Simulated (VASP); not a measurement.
Input:

```
CELL_PARAMETERS angstrom
      0.00000     2.79853     2.79853
      2.79853     0.00000     2.79853
      2.79853     2.79853     0.00000
ATOMIC_POSITIONS crystal
  Ag 0.00000 0.00000 0.00000
  Cl 0.50000 0.50000 0.50000
```

Level of theory: PBE GGA, VASP's PBE PAW potentials (set 64) (plane waves; VASP 6.6.1). Numerical set-up: 480 eV cut-off, 8×8×8 Γ-centred mesh, Gaussian smearing of 0.050 eV, potentials Ag Cl.

Each row applies one change to this cell, which was relaxed at other settings and keeps the small stress of the first row; at a fixed cut-off the stress holds a Pulay part, so it need not integrate to ΔE exactly. Stress is in GPa, positive when the cell is compressed; gaps are those on the k-mesh, and 0.00 means metallic.

| change | ΔE (meV/atom) | σxx | σyy | σzz | largest shear component, with its sign (GPa) | gap (eV) |
|---|---|---|---|---|---|---|
| none | 0.0 | 0.21 | 0.21 | 0.21 | 0.00 | 0.92 |
| biaxial strain of -0.5 % in the yz plane | 0.7 | 0.60 | 0.70 | 0.70 | 0.00 | 0.90 |
| uniaxial strain of -1.0 % along y | 0.8 | 0.60 | 0.80 | 0.60 | 0.00 | 0.88 |
| isotropic strain of -4.0 % | ? | ? | ? | ? | ? | ? |

Q: What belongs in the gaps?

A: 
- isotropic strain of -4.0 %, ΔE (meV/atom): 55.2
- isotropic strain of -4.0 %, σxx: 7.54
- isotropic strain of -4.0 %, σyy: 7.54
- isotropic strain of -4.0 %, σzz: 7.54
- isotropic strain of -4.0 %, largest shear component, with its sign (GPa): 0.00
- isotropic strain of -4.0 %, gap (eV): 0.91

Failed runs are left out, and for metals the shear rows, which the mesh's noise covers.

The compound is AgCl in the rock salt structure.
